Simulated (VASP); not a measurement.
# BaY: structure and properties in VASP, part 2 of 4

Aim: relax BaY, then compute properties on the relaxed cell. The cell is invented: other elements were put on sites of a known structure type. It may not be a known or stable phase. Left out of this account: 1 further run (elastic: elastic constants of a metal on too coarse a mesh).

VASP 6.6.1, plane waves and PAW; the level of theory is named at each step.

Still holding for the runs below: This run has no spin polarisation. Its electron count is odd, so without a moment it is a metal by construction. The k-mesh is coarse for a metal.

So far. Step 2 (Relaxing cell and atoms (revPBE)): It ends with forces that vanish by symmetry and a pressure of 0.01 GPa. Step 3 (Second relaxation): It ends with forces that vanish by symmetry and a pressure of 0.01 GPa. The volume moved by under 0.01 %: the run met its threshold at the first step.

### 4. Density, ELF and potential (revPBE)

Level of this step: revPBE; plane waves and PAW (Ba_sv, Y_sv); invented cell (VASP).

The relaxed cell gets a fresh self-consistent run, on a basis set for its own volume, to fix the density and to check the remaining stress.

The input, INCAR:

```
SYSTEM = BaY
PREC = Accurate
ENCUT = 400
EDIFF = 1E-06
NELM = 100
ISMEAR = 1
SIGMA = 0.2
LREAL = .FALSE.
ALGO = Normal
GGA = RE
LORBIT = 11
LWAVE = .FALSE.
LCHARG = .TRUE.
ISIF = 2
LELF = .TRUE.
LVHAR = .TRUE.
```

The input, POSCAR:

```
BaY
1.0
    4.4888633200      0.0000000000      0.0000000000
    0.0000000000      4.4888633200      0.0000000000
    0.0000000000      0.0000000000      4.4888633200
Ba Y
1 1
Direct
    0.0000000000      0.0000000000      0.0000000000
    0.5000000000      0.5000000000      0.5000000000
```

The input, KPOINTS:

```
Automatic mesh
0
Gamma
5 5 5
0 0 0
```

PAW data sets: Ba_sv and Y_sv (PBE family, release 64).

Started as:

```
$ mpirun -np 1 vasp_std
```

The program printed:

```text
[... set-up lines as in an earlier step ...]
 entering main loop
       N       E                     dE             d eps       ncg     rms          rms(c)
[... 14 cycles as in an earlier step ...]
   1 F= -.71826709E+01 E0= -.71823789E+01  d E =-.876018E-03
```

It took 7.2 s on 1 MPI rank of AMD EPYC 9R14 (Zen 4), shared host; peak memory 0.14 GiB.

From OUTCAR (step 4):

```text
The static configuration has the point symmetry O_h .

 Found     10 irreducible k-points:

   NELECT =      21.0000    total number of electrons

 E-fermi :   2.3613

[... 20 parts as in an earlier step ...]
```

Numbers from this step:

* electronic steps: 14

Valence electrons inside each PAW sphere by angular momentum. Sphere charges, by row:

```tsv
atom	s (e)	p (e)	d (e)	f (e)	tot (e)
Ba1	2.067	5.538	0.386	0	7.99
Y2	2.286	6.124	0.757	0.002	9.17
```

ELF in the ac plane at fractional y = 0.000, with atoms of Ba within 0.2 Å of it. It is the smooth field of the valence electrons, not physical close to the nuclei.

Values, 14 rows by 14 columns, each cell a mean:
```
0.66 0.78 0.86 0.77 0.39 0.12 0.16 0.20 0.13 0.19 0.55 0.85 0.84 0.73
0.83 0.85 0.85 0.64 0.27 0.12 0.22 0.27 0.17 0.14 0.39 0.77 0.86 0.84
0.86 0.83 0.71 0.37 0.15 0.17 0.33 0.39 0.26 0.14 0.20 0.53 0.77 0.85
0.59 0.50 0.31 0.15 0.16 0.32 0.52 0.57 0.46 0.24 0.14 0.20 0.39 0.55
0.20 0.17 0.13 0.16 0.31 0.53 0.68 0.71 0.64 0.44 0.24 0.14 0.14 0.19
0.12 0.14 0.19 0.34 0.53 0.69 0.77 0.79 0.75 0.64 0.46 0.26 0.17 0.13
0.19 0.22 0.31 0.47 0.63 0.75 0.80 0.81 0.79 0.71 0.57 0.39 0.27 0.20
0.15 0.18 0.25 0.41 0.59 0.73 0.79 0.80 0.77 0.68 0.52 0.33 0.22 0.16
0.13 0.12 0.13 0.22 0.40 0.61 0.73 0.75 0.69 0.53 0.32 0.17 0.12 0.12
0.43 0.35 0.21 0.14 0.20 0.40 0.59 0.63 0.53 0.31 0.16 0.15 0.27 0.39
0.79 0.74 0.55 0.25 0.14 0.22 0.41 0.47 0.34 0.16 0.15 0.37 0.64 0.77
0.86 0.86 0.82 0.55 0.21 0.13 0.25 0.31 0.19 0.13 0.31 0.71 0.85 0.86
0.74 0.81 0.86 0.74 0.35 0.12 0.18 0.22 0.14 0.17 0.50 0.83 0.85 0.78
0.56 0.74 0.86 0.79 0.43 0.13 0.15 0.19 0.12 0.20 0.59 0.86 0.83 0.66
```
Columns run along a (4.5 Å), rows up along c (4.5 Å). Atoms in or near the plane, at fractional coordinates: Ba at (0.00, 0.00).

Valence density in the ac plane at fractional y = 0.000, with atoms of Ba within 0.2 Å of it. It is the smooth field of the valence electrons, not physical close to the nuclei.

Values in e/Å³, 14 rows by 14 columns, each cell a mean:
```
0.8 1.2 1.2 0.6 0.2 0.1 0.1 0.0 0.1 0.1 0.3 0.9 1.3 1.1
1.3 1.3 1.0 0.4 0.2 0.1 0.1 0.1 0.1 0.1 0.2 0.6 1.1 1.3
1.0 0.8 0.5 0.2 0.1 0.1 0.1 0.1 0.1 0.1 0.1 0.3 0.6 0.9
0.4 0.3 0.2 0.1 0.1 0.1 0.1 0.1 0.1 0.1 0.1 0.1 0.2 0.3
0.1 0.1 0.1 0.1 0.1 0.1 0.1 0.1 0.1 0.1 0.1 0.1 0.1 0.1
0.1 0.1 0.1 0.1 0.1 0.1 0.1 0.1 0.1 0.1 0.1 0.1 0.1 0.1
0.0 0.1 0.1 0.1 0.1 0.1 0.1 0.1 0.1 0.1 0.1 0.1 0.1 0.0
0.1 0.1 0.1 0.1 0.1 0.1 0.1 0.1 0.1 0.1 0.1 0.1 0.1 0.1
0.1 0.1 0.1 0.1 0.1 0.1 0.1 0.1 0.1 0.1 0.1 0.1 0.1 0.1
0.2 0.2 0.1 0.1 0.1 0.1 0.1 0.1 0.1 0.1 0.1 0.1 0.2 0.2
0.7 0.6 0.3 0.1 0.1 0.1 0.1 0.1 0.1 0.1 0.1 0.2 0.4 0.6
1.3 1.2 0.8 0.3 0.1 0.1 0.1 0.1 0.1 0.1 0.2 0.5 1.0 1.2
1.1 1.3 1.2 0.6 0.2 0.1 0.1 0.1 0.1 0.1 0.3 0.8 1.3 1.2
0.5 1.1 1.3 0.7 0.2 0.1 0.1 0.0 0.1 0.1 0.4 1.0 1.3 0.8
```
Columns run along a (4.5 Å), rows up along c (4.5 Å). Atoms in or near the plane, at fractional coordinates: Ba at (0.00, 0.00).

Electrostatic potential energy in the ac plane at fractional y = 0.000, with atoms of Ba within 0.2 Å of it. With pseudopotentials it is smooth inside the atoms' cores, unlike the true potential.

Values in eV, 14 rows by 14 columns, each cell a mean:
```
-27 -25 -18 -11  -5   0   2   2   1  -2  -7 -13 -21 -26
-22 -20 -14  -8  -3   0   2   2   1  -1  -5 -11 -16 -21
-14 -13  -9  -5  -1   1   2   2   2   0  -2  -7 -11 -13
 -7  -6  -4  -1   1   2   3   3   2   2   0  -2  -5  -7
 -2  -1   0   1   2   3   3   3   3   2   2   0  -1  -2
  1   1   2   2   3   3   3   3   3   3   2   2   1   1
  2   2   2   3   3   3   3   3   3   3   3   2   2   2
  2   2   2   2   3   3   3   3   3   3   3   2   2   2
  0   0   1   2   2   3   3   3   3   3   2   1   0   0
 -5  -4  -2   0   1   2   3   3   3   2   1  -1  -3  -5
-11 -10  -7  -3   0   2   2   3   2   1  -1  -5  -8 -11
-19 -17 -12  -7  -2   1   2   2   2   0  -4  -9 -14 -18
-26 -23 -17 -10  -4   0   2   2   1  -1  -6 -13 -20 -25
-27 -26 -19 -11  -5   0   2   2   1  -2  -7 -14 -22 -27
```
Columns run along a (4.5 Å; values clipped at the 3rd and 97th percentile), rows up along c (4.5 Å). Atoms in or near the plane, at fractional coordinates: Ba at (0.00, 0.00).

In this run the pressure is 0.01 GPa, small enough to go on.

### 5. Band structure (revPBE)

The mesh alone shows little of the dispersion and can miss band extrema, so KPOINTS_OPT adds a path through the symmetry points after the self-consistent cycle.

INCAR, as its differences from that of step 4:

```diff
@@ -12,5 +12,2 @@
 LWAVE = .FALSE.
-LCHARG = .TRUE.
-ISIF = 2
-LELF = .TRUE.
-LVHAR = .TRUE.
+LCHARG = .FALSE.
```

POSCAR is that of step 4.

KPOINTS is that of step 4.

The input, KPOINTS_OPT:

```
Line mode
16
Line-mode
Reciprocal
  0.00000000   0.00000000   0.00000000 GAMMA
  0.00000000   0.50000000   0.00000000 X

  0.00000000   0.50000000   0.00000000 X
  0.50000000   0.50000000   0.00000000 M

  0.50000000   0.50000000   0.00000000 M
  0.00000000   0.00000000   0.00000000 GAMMA

  0.00000000   0.00000000   0.00000000 GAMMA
  0.50000000   0.50000000   0.50000000 R

  0.50000000   0.50000000   0.50000000 R
  0.00000000   0.50000000   0.00000000 X

  0.50000000   0.50000000   0.00000000 M
  0.50000000   0.50000000   0.50000000 R
```

Started as:

```
$ mpirun -np 1 vasp_std
```

The program printed:

```text
[... set-up lines as in an earlier step ...]
 entering main loop
       N       E                     dE             d eps       ncg     rms          rms(c)
[... 14 cycles as in an earlier step ...]
   1 F= -.71826709E+01 E0= -.71823789E+01  d E =-.876018E-03
 Start KPOINTS_OPT (optional k-point list driver)
k-point batch [1-10\96]
       N       E                     dE             ncg
DAV:   1    -0.210731614000E+04   -0.30329E+04      280
DAV:   2    -0.317976670748E+04   -0.10725E+04      394
DAV:   3    -0.325126535179E+04   -0.71499E+02      414
DAV:   4    -0.325485343164E+04   -0.35881E+01      428
DAV:   5    -0.325489039002E+04   -0.36958E-01      398
DAV:   6    -0.325489121004E+04   -0.82002E-03      416
DAV:   7    -0.325489121586E+04   -0.58201E-05      398
DAV:   8    -0.325489121593E+04   -0.70815E-07      278
[...]
k-point batch [91-96\96]
       N       E                     dE             ncg
DAV:   1     0.884801458107E+03   -0.50861E+04      176
DAV:   2     0.412514014471E+03   -0.47229E+03      228
DAV:   3     0.380170367152E+03   -0.32344E+02      318
DAV:   4     0.379359066704E+03   -0.81130E+00      198
DAV:   5     0.379302085355E+03   -0.56981E-01      262
DAV:   6     0.379299847555E+03   -0.22378E-02      198
DAV:   7     0.379299749409E+03   -0.98146E-04      246
DAV:   8     0.379299741916E+03   -0.74928E-05      156
DAV:   9     0.379299741344E+03   -0.57217E-06      120
```

The job ended after 29 s (1 MPI rank; peak memory 0.14 GiB).

Parts of OUTCAR (step 5):

```text
   NELECT =      21.0000    total number of electrons

 E-fermi :   2.3613

[... 20 parts as in an earlier step ...]

[... 2 further parts left out ...]
```

The electronic bands at the labelled points (eV, zero at the Fermi level; # counts the bands kept):

```tsv
point	#1	#2	#3	#4
Γ	-3.60	-0.97	-0.97	1.52
0.53 of the way	-2.82	-0.63	-0.55	1.41
X	-1.42	-1.28	0.16	1.08
0.53 of the way	-1.55	-0.99	0.35	0.78
M	-1.80	-0.95	0.39	0.39
0.47 of the way	-2.25	-0.64	-0.02	0.83
Γ	-3.60	-0.97	-0.97	1.52
0.47 of the way	-2.02	-0.15	-0.15	0.45
R	-0.13	-0.13	-0.13	0.59
0.47 of the way	-1.14	-0.36	-0.13	0.40
X	-1.42	-1.28	0.16	1.08
jump to M	-1.80	-0.95	0.39	0.39
0.47 of the way	-1.24	-0.31	0.15	0.15
R	-0.13	-0.13	-0.13	0.59
```

Of the projections kept (Ba, Y), the largest for each band there; the rest of the weight can lie on other orbitals:

```tsv
point	#1	#2	#3	#4
Γ	Y 0.69	Y 0.69	Y 0.69	Y 0.83
X	Y 0.75	Y 0.56	Y 1.00	Ba 0.97
M	Y 0.65	Y 0.68	Y 0.73	Y 0.73
Γ	Y 0.69	Y 0.69	Y 0.69	Y 0.83
R	Ba 0.52	Ba 0.52	Ba 0.52	Y 0.89
X	Y 0.75	Y 0.56	Y 1.00	Ba 0.97
```

The electronic bands as a text plot (rows in eV):

```
    1.4 |******                 *****
    1.2 |      *              **     *
    1.0 |       **           *        *                 **
    0.8 |         ***       *          *              **
    0.6 |            **  ***                  ***   **          *
    0.3 |           *  *** *            *   **   * *      **   *
    0.1 |      *****                     * *      *   ****  ***
   -0.1 |                   *           **************       ****
   -0.3 |     *              *         *     ****
   -0.5 |    *               **       *     *    *  *       *  *
   -0.7 |  ****            ** ***   **     *         *     *  *
   -0.9 |**    *    *******     ****      *       **  *   *
   -1.1 |        ***                                *  **    *
   -1.4 |       ***                                  *****  *
   -1.6 |          ***                   *                 *
   -1.8 |      *      ******                              *
   -2.0 |                               *
   -2.2 |     *             *
   -2.4 |                    *         *
   -2.6 |    *                        *
   -2.9 |
   -3.1 |   *                 *      *
   -3.3 |  *                   **   *
   -3.5 |**                      ***
         Γ      X      M          Γ            R        X|M     R
```

There is no gap at this level.

Of the bands kept, 3 cross the Fermi level on this path.

### 6. Density of states (revPBE)

Here the states are counted by energy and projected on the atoms. The mesh is finer than in the run before.

INCAR, as its differences from that of step 5:

```diff
@@ -5,3 +5,3 @@
 NELM = 100
-ISMEAR = 1
+ISMEAR = -5
 SIGMA = 0.2
@@ -13 +13,2 @@
 LCHARG = .FALSE.
+NEDOS = 2001
```

POSCAR is that of step 5.

The input, KPOINTS:

```
Automatic mesh
0
Gamma
7 7 7
0 0 0
```

Started as:

```
$ mpirun -np 1 vasp_std
```

The program printed:

```text
[... set-up lines as in an earlier step ...]
 entering main loop
       N       E                     dE             d eps       ncg     rms          rms(c)
DAV:   1     0.105251863609E+03    0.10525E+03   -0.85512E+03   560   0.105E+03
DAV:   2    -0.350007074879E+00   -0.10560E+03   -0.10447E+03   782   0.237E+02
DAV:   3    -0.775823431180E+01   -0.74082E+01   -0.73017E+01   916   0.495E+01
DAV:   4    -0.803798104402E+01   -0.27975E+00   -0.28002E+00   786   0.799E+00
DAV:   5    -0.804235595737E+01   -0.43749E-02   -0.43761E-02   792   0.976E-01    0.164E+01
DAV:   6    -0.720148796669E+01    0.84087E+00   -0.23319E+00   686   0.571E+00    0.110E+01
DAV:   7    -0.718870095202E+01    0.12787E-01   -0.15176E+00   758   0.430E+00    0.227E+00
DAV:   8    -0.717620688225E+01    0.12494E-01   -0.64861E-01   662   0.321E+00    0.183E+00
DAV:   9    -0.716384426596E+01    0.12363E-01   -0.16586E-01   686   0.170E+00    0.990E-01
DAV:  10    -0.716216797134E+01    0.16763E-02   -0.11341E-02   698   0.485E-01    0.194E-01
DAV:  11    -0.716230803639E+01   -0.14007E-03   -0.16913E-03   782   0.225E-01    0.627E-02
DAV:  12    -0.716228697103E+01    0.21065E-04   -0.53136E-05   760   0.438E-02    0.337E-02
DAV:  13    -0.716225754115E+01    0.29430E-04   -0.43325E-05   708   0.347E-02    0.122E-02
DAV:  14    -0.716225475040E+01    0.27907E-05   -0.21271E-06   570   0.776E-03    0.636E-03
DAV:  15    -0.716225191509E+01    0.28353E-05   -0.71567E-07   382   0.504E-03    0.180E-03
DAV:  16    -0.716225256934E+01   -0.65425E-06   -0.13398E-07   280   0.232E-03
   1 F= -.71622526E+01 E0= -.71622526E+01  d E =0.000000E+00
 -----------------------------------------------------------------------------
|                                                                             |
|           W    W    AA    RRRRR   N    N  II  N    N   GGGG   !!!           |
|           W    W   A  A   R    R  NN   N  II  NN   N  G    G  !!!           |
|           W    W  A    A  R    R  N N  N  II  N N  N  G       !!!           |
|           W WW W  AAAAAA  RRRRR   N  N N  II  N  N N  G  GGG   !            |
|           WW  WW  A    A  R   R   N   NN  II  N   NN  G    G                |
|           W    W  A    A  R    R  N    N  II  N    N   GGGG   !!!           |
|                                                                             |
|     Tetrahedron method does not include variations of the Fermi             |
|     occupations, so forces and stress will be inaccurate. We suggest        |
|     using a different smearing scheme ISMEAR = 1 or 2 for metals in         |
|     relaxations.                                                            |
|                                                                             |
 -----------------------------------------------------------------------------
```

Run time: 12 s. Hardware: 1 MPI rank; peak memory 0.15 GiB.

Parts of OUTCAR (step 6):

```text
   k-points           NKPTS =     20   k-points in BZ     NKDIM =     20   number of bands    NBANDS=     14

   NELECT =      21.0000    total number of electrons

 E-fermi :   2.3753

 k-point     1 :       0.0000    0.0000    0.0000
  band No.  band energies     occupation
    ...
      7     -10.8169      2.00000
      8     -10.8169      2.00000
      9      -1.2383      2.00000
     10       1.3946      2.00000
     11       1.3946      2.00000
     12       3.8826      0.00000
     13       3.8826      0.00000
     14       3.8826      0.00000

  Total        0.0513460      0.0513460      0.0513460      0.0000000      0.0000000     -0.0000000
  in kB        0.9095114      0.9095114      0.9095114      0.0000000      0.0000000     -0.0000000
  external PRESSURE =       0.9095114 kB  Pullay stress =       0.0000000 kB

  FREE ENERGIE OF THE ION-ELECTRON SYSTEM (eV)
  ---------------------------------------------------
  free  energy   TOTEN  =        -7.1622525693 eV

  energy  without entropy=       -7.1622525693  energy(sigma->0) =       -7.16225257

[... 7 parts as in an earlier step ...]

[... 10 further parts left out ...]
```

The DOS at the Fermi level is high for the number of transition-metal atoms. It is one value on this mesh and may be a narrow spike; if it stands, a magnetic instability is possible, which a run without spin can't show. With tetrahedra the forces and stress of a metal are not exact derivatives of the energy.

Numbers from this step:

```
electronic steps       : 16
irreducible k points   : 20
free energy (TOTEN)    : -7.162 eV
Fermi energy           : 2.375 eV
pressure               : 0.09095 GPa
DOS at the Fermi level : 5.719 states/eV/cell
```

The density of states has structure finer than the step of the table below, so its rows give means over 0.5 eV, whole bins alone (the curve runs from -12.0 to 0.546 eV). Peaks (eV: height): total -1.69: 3.52, -0.71: 4.67, -0.11: 5.52, 0.02: 6.86; Y d -0.63: 0.968, -0.11: 1.19, 0.02: 2.03; Ba d -0.71: 0.398, -0.11: 0.651, 0.02: 0.638, 0.07: 0.497; Y p -0.71: 0.252, -0.11: 0.514, 0.02: 0.478, 0.07: 0.404.

States under -12.0 eV and over 0.5 eV are left out. Table of density of states by energy, zero at the Fermi level; means over each step; values in states/eV/cell:

```tsv
energy (eV)	total	Y d	Ba d	Y p
-4.0	0	0	0	0
-3.5	0.0556	5.4e-6	0	5.2e-4
-3.0	0.267	9.4e-4	8.8e-4	0.00523
-2.5	0.483	0.00545	0.00524	0.0141
-2.0	0.944	0.0278	0.0294	0.0299
-1.5	1.75	0.0925	0.127	0.0484
-1.0	1.66	0.244	0.146	0.101
-0.5	3.09	0.725	0.269	0.156
0.0	3.81	0.973	0.416	0.315
```

The finer mesh and the other smearing move the Fermi level by +0.01 eV from the 5×5×5 run, a small shift, which tests the Fermi level alone. Of the states within 0.3 eV of the Fermi level, the largest shares in the PAW spheres are Y d 26 %, Ba d 11 % and Y p 8 %. The rest lies in smaller channels or between the spheres.

(Part 2 of 4 ends here.)

[Lines on the potential files, build, host, timing and source positions are cut from VASP's logs without a mark.]

[Logs are printed without paths, hosts, clocks, repeated set-up lines and the standing remarks that a program may print on its own settings, such as how far it seeks lower states.]

[Hosts, paths, dates, database ids (printed as entryN), source tags and the programs' standing remarks are cut or masked in the printed files.]

[A measured line is paired with the nearest computed mode of its activity, which favours agreement.]

[In band tables of VASP the shares of atoms and orbitals are scaled to a sum of 1 inside the atoms' spheres.]
